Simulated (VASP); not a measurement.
Data:

```yaml
crystal:
  lattice:
    - [-2.22764, 2.22764, 2.22764]
    - [2.22764, -2.22764, 2.22764]
    - [2.22764, 2.22764, -2.22764]
  atoms:
    - { symbol: Eu, position: [0.00000, 0.00000, 0.00000] }
```

The numbers are results of PBE GGA, VASP's PBE PAW potentials (set 64) (plane waves; VASP), not measurements. Settings: 480 eV cut-off, 10×10×10 Γ-centred mesh, first-order Methfessel-Paxton smearing of 0.10 eV, potentials Eu_2.

The 4f electrons are frozen in the core of the lanthanide potential, so the 4f levels and their magnetism are missing.

Stress in GPa, positive for a compressed cell; the cube axes lie along x, y and z, and the ions stay on their sites.

| strain | σxx | σyy | σzz |
|---|---|---|---|
| none | 0.00 | 0.00 | 0.00 |
| εyy = -0.5 %, εzz = -0.5 % | 0.11 | 0.15 | 0.15 |
| εzz = -1.0 % | 0.11 | 0.11 | 0.20 |

Problem. Fit C11 and C12 to these rows, and predict the stress for εxx = +4.0 %, εyy = +4.0 %, εzz = +4.0 %.

Solution. Least squares on Δσ_i = −C11 ε_i − C12 (ε_j + ε_k) over all components shown gives C11 = 20 GPa and C12 = 11 GPa, and so σxx, σyy, σzz = -1.66, -1.66, -1.66 GPa. The run gave -1.26, -1.26, -1.26 GPa; the difference holds the non-linear terms and numerical noise.

Left out are shears, moved atoms, failed runs and, from the fit, strains over 2.5 %.

The metal is Eu in the bcc structure.
